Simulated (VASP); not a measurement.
# LiLuF4 (P4/mmm) in VASP: single point with PBEsol

Aim: the single point of LiLuF4 with PBEsol.

Program: VASP 6.6.1. These are calculated values, not measurements. Logs are shortened: lines on timing, memory, paths and dates and some standing lists are left out, and cuts for length are marked.

## 1. The cell of the first run

Symmetry: P4/mmm, No. 123, tetragonal system. The conventional cell has a = 3.673 Å, b = 3.673 Å, c = 5.157 Å, α = 90.00°, β = 90.00°, γ = 90.00°. Within 3.0 Å of Li (site symmetry 4/mmm) lie 8 F at 2.26 Å. Lu (site symmetry 4/mmm) has 8 F at 2.23 Å within 2.9 Å. F (site symmetry 2mm) has 2 Lu at 2.23 Å and 2 Li at 2.26 Å and 6 F at 2.51 to 2.64 Å within 2.9 Å.

## 2. Single point, PBEsol

File INCAR:

```
SYSTEM = LiLuF4
PREC     = Accurate       ! precision mode
ENCUT    = 1350           ! plane-wave cutoff, eV
EDIFF    = 1E-6           ! SCF threshold, eV
ISMEAR   = -1             ! smearing method
SIGMA    = 0.03           ! smearing width, eV
LREAL    = .FALSE.        ! projectors in reciprocal space
LASPH    = .TRUE.         ! aspherical terms in the spheres
NELM     = 120            ! most SCF steps
ALGO     = Normal         ! electronic algorithm
ISIF     = 2              ! what is computed and relaxed
LWAVE    = .FALSE.        ! write WAVECAR
LCHARG   = .FALSE.        ! write CHGCAR
GGA      = PS             ! functional
NBANDS   = 37             ! bands
GGA_COMPAT= .FALSE.
```

File KPOINTS:

```
regular mesh
0
G
  6 6 4
  0 0 0
```

File POSCAR:

```
LiLuF4
1.0
    3.6732406438      0.0000000000      0.0000000000
    0.0000000000      3.6732406438      0.0000000000
    0.0000000000      0.0000000000      5.1569402572
Li Lu F
1 1 4
Direct
    0.0000000000      0.0000000000      0.0000000000
    0.5000000000      0.5000000000      0.5000000000
    0.5000000000      0.0000000000      0.7436183275
    0.0000000000      0.5000000000      0.2563816725
    0.5000000000      0.0000000000      0.2563816725
    0.0000000000      0.5000000000      0.7436183275
```

Potentials or basis: VASP PAW PBE potentials, release 64 (Li_sv, Lu, F_h).

Launch:

```sh
> cat potpaw_PBE.64/Li_sv/POTCAR potpaw_PBE.64/Lu/POTCAR potpaw_PBE.64/F_h/POTCAR > POTCAR
> mpirun -np 1 vasp_std > vasp.out
```

OUTCAR:

```text
SYSTEM = LiLuF4
   PREC = Accurate
   ENCUT = 1350
   EDIFF = 1E-6
   ISMEAR = -1
   LREAL = .FALSE.
   LASPH = .TRUE.
   NELM = 120
   ISIF = 2
   GGA = PS

 ion  position               nearest neighbor table
   1  0.000  0.000  0.000-
   2  0.500  0.500  0.500-   3 2.23   4 2.23   5 2.23   6 2.23   3 2.23   5 2.23   4 2.23   6 2.23

   3  0.500  0.000  0.744-   2 2.23   2 2.23
   4  0.000  0.500  0.256-   2 2.23   2 2.23
   5  0.500  0.000  0.256-   2 2.23   2 2.23
   6  0.000  0.500  0.744-   2 2.23   2 2.23

  LATTYP: Found a simple tetragonal cell.
 ALAT       =     3.6732406438
 C/A-ratio  =     1.4039211577

  Lattice vectors:

 A1 = (   3.6732406438,   0.0000000000,   0.0000000000)
 A2 = (   0.0000000000,   3.6732406438,   0.0000000000)
 A3 = (   0.0000000000,   0.0000000000,   5.1569402572)

Analysis of symmetry for initial positions (statically):
=====================================================================
 Subroutine PRICEL returns:
 Original cell was already a primitive cell.

 Routine SETGRP: Setting up the symmetry group for a
 simple tetragonal supercell.

 Subroutine GETGRP returns: Found 16 space group operations
 (whereof 16 operations were pure point group operations)
 out of a pool of 16 trial point group operations.

The static configuration has the point symmetry D_4h.

Analysis of symmetry for dynamics (positions and initial velocities):
=====================================================================
 Subroutine PRICEL returns:
 Original cell was already a primitive cell.

 Routine SETGRP: Setting up the symmetry group for a
 simple tetragonal supercell.

 Subroutine GETGRP returns: Found 16 space group operations
 (whereof 16 operations were pure point group operations)
 out of a pool of 16 trial point group operations.

The dynamic configuration has the point symmetry D_4h.

 Subroutine INISYM returns: Found 16 space group operations
 (whereof 16 operations are pure point group operations),
 and found     1 'primitive' translations

----------------------------------------------------------------------------------------

                                     Primitive cell

  volume of cell :      69.5810

  direct lattice vectors                    reciprocal lattice vectors
     3.673240644  0.000000000  0.000000000     0.272239174  0.000000000  0.000000000
     0.000000000  3.673240644  0.000000000     0.000000000  0.272239174  0.000000000
     0.000000000  0.000000000  5.156940257     0.000000000  0.000000000  0.193913435

  length of vectors
     3.673240644  3.673240644  5.156940257     0.272239174  0.272239174  0.193913435

  position of ions in fractional coordinates (direct lattice)
     0.000000000  0.000000000  0.000000000
     0.500000000  0.500000000  0.500000000
     0.500000000  0.000000000  0.743618328
     0.000000000  0.500000000  0.256381672
     0.500000000  0.000000000  0.256381672
     0.000000000  0.500000000  0.743618328

  ion indices of the primitive-cell ions
   primitive index   ion index
                 1           1
                 2           2
                 3           3
                 4           4
                 5           5
                 6           6

----------------------------------------------------------------------------------------

 KPOINTS: regular mesh

Automatic generation of k-mesh.
 Grid dimensions read from file:
 generate k-points for:    6    6    4

 Generating k-lattice:

  Cartesian coordinates                     Fractional coordinates (reciprocal lattice)
     0.045373196  0.000000000  0.000000000     0.166666667  0.000000000  0.000000000
     0.000000000  0.045373196  0.000000000     0.000000000  0.166666667  0.000000000
     0.000000000  0.000000000  0.048478359     0.000000000  0.000000000  0.250000000

  Length of vectors
     0.045373196  0.045373196  0.048478359

  Shift w.r.t. Gamma in fractional coordinates (k-lattice)
     0.000000000  0.000000000  0.000000000

 Subroutine IBZKPT returns following result:
 ===========================================

 Found     30 irreducible k-points:

 Following reciprocal coordinates:
            Coordinates               Weight
  0.000000  0.000000  0.000000      1.000000
  0.166667  0.000000  0.000000      4.000000
  0.333333  0.000000  0.000000      4.000000
  0.500000  0.000000  0.000000      2.000000
  0.166667  0.166667  0.000000      4.000000
  0.333333  0.166667  0.000000      8.000000
[... 16 lines left out ...]
  0.333333  0.000000  0.500000      4.000000
  0.500000  0.000000  0.500000      2.000000
 [... further k-points ...]
   k-points           NKPTS =     30   k-points in BZ     NKDIM =     30   number of bands    NBANDS=     37
   number of dos      NEDOS =    301   number of ions     NIONS =      6
   total plane-waves  NPLWV = 147456
   dimension x,y,z NGX =    48 NGY =   48 NGZ =   64
   dimension x,y,z NGXF=    96 NGYF=   96 NGZF=  128
   ions per type =               1   1   4
   NGX,Y,Z   is equivalent  to a cutoff of  21.72, 21.72, 20.63 a.u.
   NGXF,Y,Z  is equivalent  to a cutoff of  43.45, 43.45, 41.26 a.u.
 SYSTEM =  LiLuF4
   PREC   = accura    normal or accurate (medium, high low for compatibility)
   ISTART =      0    job   : 0-new  1-cont  2-samecut
   ICHARG =      2    charge: 1-file 2-atom 10-const
   ISPIN  =      1    spin polarized calculation?
   LNONCOLLINEAR =      F non collinear calculations
   LSORBIT =      F    spin-orbit coupling
   LASPH  =      T    aspherical Exc in radial PAW
   ENCUT  = 1350.0 eV  99.22 Ry    9.96 a.u.  11.00 11.00 15.45*2*pi/ulx,y,z
   NELM   =    120;   NELMIN=  2; NELMDL= -5     # of ELM steps
   EDIFF  = 0.1E-05   stopping-criterion for ELM
   LREAL  =      F    real-space projection
   EDIFFG = 0.1E-04   stopping-criterion for IOM
   NSW    =      0    number of steps for IOM
   IBRION =     -1    ionic relax: 0-MD 1-quasi-New 2-CG
   NFREE  =      0    steps in history (QN), initial steepest desc. (CG)
   ISIF   =      2    stress and relaxation
   ISYM   =      2    0-nonsym 1-usesym 2-fastsym
   POTIM  = 0.5000    time-step for ionic-motion
   TEBEG  =    0.0;   TEEND  =   0.0 temperature during run
   PSTRESS=    0.0 pullay stress
   NELECT =      56.0000    total number of electrons
   NUPDOWN=      -1.0000    fix difference up-down
   EMIN   =  10.00;   EMAX   =-10.00  energy-range for DOS
   EFERMI =   0.00;   METHOD = LEGACY
   ISMEAR =    -1;   SIGMA  =   0.03  broadening in eV -4-tet -1-fermi 0-gaus
   EFERMI_NEDOS =   21; number of points for ismear=-14 and -15
   IALGO  =     38    algorithm
   IMIX   =      4    mixing-type and parameters
     AMIX     =   0.40;   BMIX     =  1.00
     AMIX_MAG =   1.60;   BMIX_MAG =  1.00
  volume/ion in A,a.u.               =      11.60        78.26
  Fermi-wavevector in a.u.,A,eV,Ry     =   1.522792  2.877659 31.550483  2.318895
  Thomas-Fermi vector in A             =   2.631323
   LORBIT       =      0    0 simple, 1 ext, 2 COOP (PROOUT), +10 PAW based schemes
   GGA     = PS    functional components
   LHFCALC =     F    Hartree Fock is set to
   AEXX    =    0.0000 exact exchange contribution
   IVDW    =     0    specifies the selected vdW correction
   LEPSILON=     F    determine dielectric tensor
   LRPA    =     F    only Hartree local field effects (RPA)
 non-spin polarized calculation
  energy-cutoff  :     1350.00
  volume of cell :       69.58
 maximum number of plane-waves:      7880
 NGX is ok and might be reduce to    48
   NGX = 23   NGY = 23   NGZ = 31

 number of electron      55.9999997 magnetization

 Free energy of the ion-electron system (eV)
  ---------------------------------------------------
  ext. energy  EPLUGINS =         0.00000000
  ---------------------------------------------------
  free energy    TOTEN  =       -36.51446754 eV

  energy without entropy =      -36.51446754  energy(sigma->0) =      -36.51446754

 E-fermi :   0.3501     XC(G=0): -10.4080

 val. band max:       -0.3994702936   @ k =   0.5000   0.5000   0.0000
 cond. band min:       6.0195935654   @ k =   0.0000   0.0000   0.0000
 fundamental gap:      6.4190638589
 Fermi energy:         0.3500607214

 k-point     1 :       0.0000    0.0000    0.0000
  band No.  band energies     occupation
      1     -52.9217      2.00000
      2     -42.1715      2.00000
      3     -24.3812      2.00000
      4     -23.6752      2.00000
      5     -23.6752      2.00000
      6     -21.6764      2.00000
[... 29 lines left out ...]
     36      13.1169      0.00000
     37      13.7058      0.00000

 k-point     2 :       0.1667    0.0000    0.0000
  band No.  band energies     occupation
      1     -52.9200      2.00000
      2     -42.1712      2.00000
      3     -24.3108      2.00000
      4     -23.9550      2.00000
      5     -23.6712      2.00000
      6     -21.4883      2.00000
[... 29 lines left out ...]
     36      12.8566      0.00000
     37      13.5682      0.00000

 k-point     3 :       0.3333    0.0000    0.0000
  band No.  band energies     occupation
      1     -52.9166      2.00000
      2     -42.1706      2.00000
      3     -24.3752      2.00000
      4     -24.1563      2.00000
      5     -23.6630      2.00000
      6     -21.3274      2.00000
[... 29 lines left out ...]
     36      12.7956      0.00000
     37      13.1893      0.00000

 k-point     4 :       0.5000    0.0000    0.0000
  band No.  band energies     occupation
      1     -52.9150      2.00000
      2     -42.1703      2.00000
      3     -24.5474      2.00000
      4     -24.0705      2.00000
      5     -23.6590      2.00000
      6     -21.2906      2.00000
[... 29 lines left out ...]
     36      12.8489      0.00000
     37      13.3423      0.00000
[... 683 lines left out ...]
      1     -52.9200      2.00000
      2     -42.1712      2.00000
      3     -24.3377      2.00000
      4     -23.9460      2.00000
      5     -23.6709      2.00000
      6     -21.3340      2.00000
[... 29 lines left out ...]
     36      13.0013      0.00000
     37      13.7544      0.00000

 k-point    23 :       0.3333    0.0000    0.5000
  band No.  band energies     occupation
      1     -52.9166      2.00000
      2     -42.1706      2.00000
      3     -24.3598      2.00000
      4     -24.1782      2.00000
      5     -23.6628      2.00000
      6     -21.1727      2.00000
[... 29 lines left out ...]
     36      12.4636      0.00000
     37      12.8559      0.00000

 k-point    24 :       0.5000    0.0000    0.5000
  band No.  band energies     occupation
      1     -52.9150      2.00000
      2     -42.1703      2.00000
      3     -24.5306      2.00000
      4     -24.0890      2.00000
      5     -23.6587      2.00000
      6     -21.1344      2.00000
[... 29 lines left out ...]
     36      12.3611      0.00000
     37      12.4464      0.00000

 [... further k-points ...]

------------------------ aborting loop because EDIFF is reached ----------------------------------------

  FORCE on cell =-STRESS in cart. coord.  units (eV):
  Direction    XX          YY          ZZ          XY          YZ          ZX
  --------------------------------------------------------------------------------------
  -------------------------------------------------------------------------------------
  Total        0.1744314      0.1744314      0.1041274      0.0000000      0.0000000      0.0000000
  in kB        4.0164681      4.0164681      2.3976437      0.0000000      0.0000000      0.0000000
  external PRESSURE =       3.4768600 kB  Pullay stress =       0.0000000 kB

 VOLUME and BASIS-vectors are now :
 -----------------------------------------------------------------------------
  energy-cutoff  :     1350.00
  volume of cell :       69.58
      direct lattice vectors                 reciprocal lattice vectors
     3.673240644  0.000000000  0.000000000     0.272239174  0.000000000  0.000000000
     0.000000000  3.673240644  0.000000000     0.000000000  0.272239174  0.000000000
     0.000000000  0.000000000  5.156940257     0.000000000  0.000000000  0.193913435

 POSITION                                       TOTAL-FORCE (eV/Angst)
 -----------------------------------------------------------------------------------
      0.00000      0.00000      0.00000        -0.000000      0.000000      0.000000
      1.83662      1.83662      2.57847        -0.000000      0.000000      0.000000
      1.83662      0.00000      3.83480         0.000000      0.000000      0.068870
      0.00000      1.83662      1.32214         0.000000      0.000000     -0.068870
      1.83662      0.00000      1.32214         0.000000      0.000000     -0.068870
      0.00000      1.83662      3.83480        -0.000000     -0.000000      0.068870
 -----------------------------------------------------------------------------------
    total drift:                                0.000000     -0.000000     -0.000000

  FREE ENERGIE OF THE ION-ELECTRON SYSTEM (eV)
  ---------------------------------------------------
  free  energy   TOTEN  =       -36.5144675368 eV

  energy  without entropy=      -36.5144675368  energy(sigma->0) =      -36.51446754
```

Wall time 11 min (1 thread of AMD EPYC 7R43 (Zen 3), shared host); peak memory 0.54 GiB.

What came out:

- Free energy: -36.5145 eV
- Pressure: 0.3 GPa
- Largest force: 0.069 eV/Å
- Band gap on the k mesh: 6.42 eV (least direct gap 6.55 eV)

Forces in eV/Å, atoms in the order of the input:
```
Li   0.000  0.000  0.000
Lu   0.000  0.000  0.000
F    0.000  0.000  0.069
F    0.000  0.000 -0.069
F    0.000  0.000 -0.069
F    0.000  0.000  0.069
```

Caveat: the PAW data sets were made with another functional, which shifts forces and pressure a little; spin-orbit coupling is left out, which moves the levels of the heavy elements. A k mesh can miss the band edges.
